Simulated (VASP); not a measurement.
ZnF2 (rutile): the bulk modulus from VASP (plane waves, PAW) at several levels of theory. Static lattice, third-order Birch-Murnaghan fit over five volumes.

```csv
level,bulk modulus (GPa)
LDA,127
PBE,93.0
PBEsol,107
SCAN,123
r2SCAN,117
```

The cell of the LDA run:

```
ZnF2
1.0
    4.64319     0.00000     0.00000
    0.00000     4.64319     0.00000
    0.00000     0.00000     3.09844
Zn F
2 4
Cartesian
  4.64319   0.00000   0.00000
  2.32159   2.32159   1.54922
  1.40792   1.40792   3.09844
  3.72951   0.91367   1.54922
  0.91367   3.72951   1.54922
  3.23526   3.23526   0.00000
```

Only levels that ran to the end are used. Left out are those held back, those with too coarse a band path, GW runs whose mesh misses a band edge, hybrids' fits of cells that aren't cubic and levels without matching references; a question may draw on a part of the rest.

The compound is ZnF2 in the rutile structure.
